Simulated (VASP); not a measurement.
Calculation: LDA (Ceperley-Alder, Perdew-Zunger), VASP's LDA PAW potentials (set 64) (plane waves; VASP).

A VASP calculation is set up with these files.

**INCAR**
```
ISMEAR=1
SYSTEM=TaSe2
LREAL=.FALSE.   ! projection in real space or not
NELM=100
LCHARG=.FALSE.
LMAXMIX=6
LWAVE=.FALSE.
SIGMA=0.1   ! width (eV)
ENCUT=400
NSW=60
IBRION=2   ! conjugate gradients
LASPH=.TRUE.   ! aspherical one-centre terms
PREC=Accurate
ISIF=3
EDIFFG=-0.02   ! ionic stop
EDIFF=1E-6
ALGO=Normal
```

File POSCAR:
```
TaSe2
1.0
  1.6967686882   0.9796295704   6.3351337450
 -1.6967686882   0.9796295704   6.3351337450
  0.0000000000  -1.9592600629   6.3351337385
Ta Se
1 2
Cart
  0.0000000000   0.0000000000   0.0000000000
 -0.0000000000  -0.0000002266   4.6710628145
 -0.0000000000  -0.0000006955  14.3343384140
```

KPOINTS:
```
kpoints
0
G
 10 10 10
```

POTCAR, in this order: Ta_pv Se (LDA.64 set). Program: vasp_std.

Unless said otherwise, spin-orbit coupling is left out, though it shifts the bands of the heavy elements here.

**Question.** Predict the energy per atom (σ→0), band gap (on the k-mesh).

**Answer.** 
```
Item                                                         Value
------------------------  ----------------------------------------
energy per atom (σ→0)                               -7.857 eV/atom
band gap (on the k-mesh)  none (metal, semimetal or under 0.01 eV)
```

### OSZICAR
```
...
DAV:   7    -0.236126144928E+02    0.14458E+00   -0.13110E+00  3873   0.572E+00    0.373E+00
DAV:   8    -0.235738872300E+02    0.38727E-01   -0.18184E-01  4496   0.293E+00    0.509E-01
DAV:   9    -0.235723790335E+02    0.15082E-02   -0.88677E-03  4612   0.622E-01    0.169E-01
DAV:  10    -0.235721286585E+02    0.25037E-03   -0.24533E-03  4336   0.355E-01    0.580E-02
DAV:  11    -0.235721261647E+02    0.24939E-05   -0.21491E-04  4419   0.977E-02    0.322E-02
DAV:  12    -0.235721258848E+02    0.27989E-06   -0.35877E-05  4329   0.451E-02    0.526E-03
DAV:  13    -0.235721253191E+02    0.56567E-06   -0.31840E-06  3444   0.139E-02
   1 F= -.23572125E+02 E0= -.23572168E+02  d E =-.235721E+02
```

The structure comes from a computed database's TaSe2 entry (R-3m); how it stands against other phases isn't given here. It was relaxed first, which changed the volume by -11 %. The start is the result of an earlier pass. The electron count is odd and the run is not spin-polarised, which forces a metal.
